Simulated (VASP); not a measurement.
Method: LDA (Ceperley-Alder, Perdew-Zunger), VASP's LDA PAW potentials (set 64) (plane waves; VASP).

The input files of a VASP run:

INCAR:
```
# general
SYSTEM  = NiSi2
PREC    = Accurate
ENCUT   = 520
LREAL   = .FALSE.
LASPH   = .TRUE.
ICHARG  = 11

# electronic loop
EDIFF   = 1E-7
NELM    = 100
ALGO    = Normal
LMAXMIX = 4

# smearing
ISMEAR  = 0
SIGMA   = 0.05

# output
LWAVE   = .FALSE.
LCHARG  = .FALSE.
LORBIT  = 11
```

**POSCAR**
```
NiSi2
5.3567170
  0.0000000000   0.5000000143   0.5000000143
  0.5000000143   0.0000000000   0.5000000143
  0.5000000143   0.5000000143   0.0000000000
Si Ni
2 1
Direct
  0.2500000000   0.2500000000   0.2500000000
  0.7500000000   0.7500000000   0.7500000000
  0.0000000000   0.0000000000   0.0000000000
```

File KPOINTS:
```
k-points along high-symmetry lines
15
Line-mode
Reciprocal
  0.000000   0.000000   0.000000 ! GAMMA
  0.500000   0.000000   0.500000 ! X

  0.500000   0.000000   0.500000 ! X
  0.625000   0.250000   0.625000 ! U

  0.375000   0.375000   0.750000 ! K
  0.000000   0.000000   0.000000 ! GAMMA

  0.000000   0.000000   0.000000 ! GAMMA
  0.500000   0.500000   0.500000 ! L

  0.500000   0.500000   0.500000 ! L
  0.500000   0.250000   0.750000 ! W

  0.500000   0.250000   0.750000 ! W
  0.500000   0.000000   0.500000 ! X
```

POTCAR, in this order: Si Ni (LDA.64 set). Program: vasp_std. Read from the step before: CHGCAR.

The run wrote:

**OUTCAR**
```
 ion  position               nearest neighbor table
   1  0.250  0.250  0.250-   3 2.32   3 2.32   3 2.32   3 2.32   2 2.68   2 2.68   2 2.68   2 2.68
                             2 2.68   2 2.68
   2  0.750  0.750  0.750-   3 2.32   3 2.32   3 2.32   3 2.32   1 2.68   1 2.68   1 2.68   1 2.68
                             1 2.68   1 2.68
   3  0.000  0.000  0.000-   2 2.32   2 2.32   2 2.32   1 2.32   1 2.32   1 2.32   2 2.32   1 2.32
  LATTYP: Found a face centered cubic cell.
 ALAT       =     5.3567171528
 Subroutine PRICEL returns:
 Original cell was already a primitive cell.
 Subroutine GETGRP returns: Found 48 space group operations
The static configuration has the point symmetry O_h .
The dynamic configuration has the point symmetry O_h .
 Subroutine INISYM returns: Found 48 space group operations
   k-points           NKPTS =     90   k-points in BZ     NKDIM =     90   number of bands    NBANDS=     13
   number of dos      NEDOS =    301   number of ions     NIONS =      3
   total plane-waves  NPLWV =  21952
   dimension x,y,z NGX =    28 NGY =   28 NGZ =   28
   dimension x,y,z NGXF=    56 NGYF=   56 NGZF=   56
   ions per type =               2   1
   PREC   = accura    normal or accurate (medium, high low for compatibility)
   ISTART =      0    job   : 0-new  1-cont  2-samecut
   ICHARG =     11    charge: 1-file 2-atom 10-const
   ISPIN  =      1    spin polarized calculation?
   LNONCOLLINEAR =      F non collinear calculations
   LSORBIT =      F    spin-orbit coupling
   INIWAV =      1    electr: 0-lowe 1-rand  2-diag
   ENCUT  =  520.0 eV  38.22 Ry    6.18 a.u.   7.04  7.04  7.04*2*pi/ulx,y,z
   NELM   =    100;   NELMIN=  2; NELMDL= -5     # of ELM steps
   EDIFF  = 0.1E-06   stopping-criterion for ELM
   LREAL  =      F    real-space projection
   NLSPLINE    = F    spline interpolate recip. space projectors
   LMAXMIX     =    4 max onsite mixed and CHGCAR
   VOSKOWN=      0    Vosko Wilk Nusair interpolation
   EDIFFG = 0.1E-05   stopping-criterion for IOM
   NSW    =      0    number of steps for IOM
   NBLOCK =      1;   KBLOCK =      1    inner block; outer block
   IBRION =     -1    ionic relax: 0-MD 1-quasi-New 2-CG
   NFREE  =      0    steps in history (QN), initial steepest desc. (CG)
   ISIF   =      2    stress and relaxation
...
```

**OSZICAR**
```
       N       E                     dE             d eps       ncg     rms          rms(c)
DAV:   1     0.696628928540E+02    0.69663E+02   -0.81355E+03  2348   0.145E+03
DAV:   2    -0.150045782977E+02   -0.84667E+02   -0.80072E+02  2410   0.256E+02
DAV:   3    -0.187827503663E+02   -0.37782E+01   -0.36654E+01  3054   0.598E+01
DAV:   4    -0.188516146188E+02   -0.68864E-01   -0.68628E-01  2761   0.733E+00
DAV:   5    -0.188536359870E+02   -0.20214E-02   -0.20209E-02  3082   0.129E+00
DAV:   6    -0.188537229880E+02   -0.87001E-04   -0.86999E-04  3290   0.234E-01
DAV:   7    -0.188537245005E+02   -0.15124E-05   -0.15127E-05  3126   0.245E-02
DAV:   8    -0.188537245560E+02   -0.55540E-07   -0.55132E-07  2435   0.398E-03
   1 F= -.18853725E+02 E0= -.18852720E+02  d E =-.200900E-02
```

OUTCAR:
```
 val. band max:       10.8684504749   @ k =   0.1071   0.0000   0.1071

 cond. band min:      10.8902892129   @ k =   0.2143   0.2143   0.2143



 k-point     1 :       0.0000    0.0000    0.0000
  band No.  band energies     occupation
      1      -3.3017      2.00000
      2       5.3473      2.00000
      3       5.3473      2.00000
      4       5.3473      2.00000
      5       7.0706      2.00000
      6       7.0706      2.00000
      7      10.6030      2.00000
      8      12.5049      0.00000
      9      12.5049      0.00000
     10      12.5049      0.00000
     11      13.0094      0.00000
     12      13.0094      0.00000
     13      13.0094      0.00000

 k-point     2 :       0.0357    0.0000    0.0357
  band No.  band energies     occupation
      1      -3.2760      2.00000
      2       5.3097      2.00000
      3       5.3500      2.00000
      4       5.3500      2.00000
      5       7.0550      2.00000
      6       7.0756      2.00000
      7      10.5853      2.00000
      8      12.0512      0.00000
      9      12.0512      0.00000
     10      12.6010      0.00000
     11      12.9062      0.00000
     12      13.4979      0.00000
     13      13.4979      0.00000

 k-point     3 :       0.0714    0.0000    0.0714
  band No.  band energies     occupation
      1      -3.1989      2.00000
      2       5.2021      2.00000
      3       5.3585      2.00000
      4       5.3585      2.00000
      5       7.0077      2.00000
      6       7.0906      2.00000
      7      10.5424      2.00000
      8      11.4489      0.00000
      9      11.4489      0.00000
     10      12.5882      0.00000
     11      12.8736      0.00000
     12      14.2008      0.00000
     13      14.2009      0.00000

 k-point     4 :       0.1071    0.0000    0.1071
  band No.  band energies     occupation
      1      -3.0706      2.00000
      2       5.0380      2.00000
      3       5.3733      2.00000
      4       5.3733      2.00000
...
```

The density is held fixed in this step, so its total energy and stress have no physical meaning. The number of filled bands changes along the path, so this is a metal: "val. band max" and "cond. band min" are only the highest filled and lowest empty levels at the sampled k-points, not the edges of a gap.

The compound is NiSi2 in the fluorite structure. It was relaxed first. The run is not spin-polarised, so no magnetic state was tried.
